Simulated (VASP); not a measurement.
A convergence study with VASP on TiS₂ (1T layered): one setting is varied, all else stays as given below, so the limit is that of these other settings.

```yaml
crystal:
  lattice:
    - [1.70500, -2.95315, 0.00000]
    - [1.70500, 2.95315, 0.00000]
    - [0.00000, 0.00000, 5.70000]
  atoms:
    - { symbol: Ti, position: [0.00000, 0.00000, 0.00000] }
    - { symbol: S, position: [0.33333, 0.66667, 0.25000] }
    - { symbol: S, position: [0.66667, 0.33333, 0.75000] }
```

Level of theory: PBE GGA, VASP's PBE PAW potentials (set 64) (plane waves; VASP). The tightest run used: 550 eV cut-off, 19×19×10 Γ-centred mesh, tetrahedra with Blöchl corrections, potentials Ti_sv S.

The settings run are 3×3×2 mesh; 4×4×2 mesh; 5×5×2 mesh; 6×6×3 mesh; 7×7×4 mesh; 8×8×4 mesh; 9×9×4 mesh; 10×10×5 mesh; 11×11×6 mesh; 12×12×6 mesh; 13×13×6 mesh; 14×14×7 mesh; 15×15×8 mesh; 16×16×8 mesh; 17×17×8 mesh; 18×18×9 mesh; 19×19×10 mesh. From which on does the energy per atom stay within 0.005 eV/atom of the tightest run?

From 7×7×4 mesh on: it is off by 0.0045 there and by no more than 0.005 in any finer run, while 6×6×3 mesh is off by 0.0100.
```json
[
 {"setting": "3×3×2 mesh", "E (eV/atom)": "-6.5335", "pressure (GPa)": "2.21", "irreducible k-points": "6", "difference judged (eV/atom)": "0.1095"},
 {"setting": "4×4×2 mesh", "E (eV/atom)": "-6.5971", "pressure (GPa)": "1.32", "irreducible k-points": "8", "difference judged (eV/atom)": "0.0460"},
 {"setting": "5×5×2 mesh", "E (eV/atom)": "-6.6191", "pressure (GPa)": "0.99", "irreducible k-points": "10", "difference judged (eV/atom)": "0.0239"},
 {"setting": "6×6×3 mesh", "E (eV/atom)": "-6.6330", "pressure (GPa)": "0.72", "irreducible k-points": "17", "difference judged (eV/atom)": "0.0100"},
 {"setting": "7×7×4 mesh", "E (eV/atom)": "-6.6385", "pressure (GPa)": "0.59", "irreducible k-points": "28", "difference judged (eV/atom)": "0.0045"},
 {"setting": "8×8×4 mesh", "E (eV/atom)": "-6.6408", "pressure (GPa)": "0.53", "irreducible k-points": "35", "difference judged (eV/atom)": "0.0022"},
 {"setting": "9×9×4 mesh", "E (eV/atom)": "-6.6418", "pressure (GPa)": "0.51", "irreducible k-points": "43", "difference judged (eV/atom)": "0.0012"},
 {"setting": "10×10×5 mesh", "E (eV/atom)": "-6.6425", "pressure (GPa)": "0.48", "irreducible k-points": "58", "difference judged (eV/atom)": "0.0005"},
 {"setting": "11×11×6 mesh", "E (eV/atom)": "-6.6428", "pressure (GPa)": "0.47", "irreducible k-points": "84", "difference judged (eV/atom)": "0.0002"},
 {"setting": "12×12×6 mesh", "E (eV/atom)": "-6.6429", "pressure (GPa)": "0.47", "irreducible k-points": "100", "difference judged (eV/atom)": "0.0001"},
 {"setting": "13×13×6 mesh", "E (eV/atom)": "-6.6430", "pressure (GPa)": "0.46", "irreducible k-points": "112", "difference judged (eV/atom)": "0.0000"},
 {"setting": "14×14×7 mesh", "E (eV/atom)": "-6.6431", "pressure (GPa)": "0.46", "irreducible k-points": "144", "difference judged (eV/atom)": "0.0000"},
 {"setting": "15×15×8 mesh", "E (eV/atom)": "-6.6431", "pressure (GPa)": "0.46", "irreducible k-points": "192", "difference judged (eV/atom)": "0.0000"},
 {"setting": "16×16×8 mesh", "E (eV/atom)": "-6.6431", "pressure (GPa)": "0.46", "irreducible k-points": "213", "difference judged (eV/atom)": "0.0000"},
 {"setting": "17×17×8 mesh", "E (eV/atom)": "-6.6431", "pressure (GPa)": "0.46", "irreducible k-points": "237", "difference judged (eV/atom)": "0.0000"},
 {"setting": "18×18×9 mesh", "E (eV/atom)": "-6.6431", "pressure (GPa)": "0.45", "irreducible k-points": "293", "difference judged (eV/atom)": "0.0000"},
 {"setting": "19×19×10 mesh", "E (eV/atom)": "-6.6431", "pressure (GPa)": "0.45", "irreducible k-points": "360", "difference judged (eV/atom)": "0.0000"}
]
```

The compound is TiS2 in the 1T layered structure. The cell was not relaxed at this level.
